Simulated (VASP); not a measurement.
All values below come from LDA (Ceperley-Alder, Perdew-Zunger), VASP's LDA PAW potentials (set 64) (plane waves; VASP).

A VASP calculation is set up with these files.

**INCAR**
```
SYSTEM = MoSe2
PREC = Accurate
ENCUT = 400
EDIFF = 1E-6
NELM = 100
ALGO = Normal
LREAL = .FALSE.
LASPH = .TRUE.
ISMEAR = 0
SIGMA = 0.05
LMAXMIX = 4
LWAVE = .FALSE.
LCHARG = .FALSE.
IBRION = 2
ISIF = 3
NSW = 60
EDIFFG = -0.02
```

File KPOINTS:
```
kpoints
0
Gamma
 7 7 2
0 0 0
```

File POSCAR:
```
MoSe2
1
    1.6242160126    -2.8132250619     0.0000000000
    1.6242160126     2.8132250619     0.0000000000
    0.0000000000     0.0000000000    12.8592877692
Mo Se
2 4
Direct
  0.3333330000   0.6666670000   0.2500000000
  0.6666670000   0.3333330000   0.7500000000
  0.3333330000   0.6666670000   0.8791041612
  0.6666670000   0.3333330000   0.3791041612
  0.6666670000   0.3333330000   0.1208958388
  0.3333330000   0.6666670000   0.6208958388
```

POTCAR, in this order: Mo_sv Se (LDA.64 set). Program: vasp_std.

**Question.** What will the output report for the number of irreducible k-points (NKPTS), largest plane-wave count, number of space-group operations, FFT grid (NGX, NGY, NGZ)?

**Answer.** 
```yaml
number of irreducible k-points (NKPTS): 16
largest_plane_wave_count: 2159
number_of_space_group_operations: 24
FFT grid (NGX, NGY, NGZ): 24 × 24 × 84
```

The compound is MoSe2 in the 2H layered structure. This run relaxes it. Symmetry was kept, so distortions that lower it aren't found. The start is the result of an earlier pass.
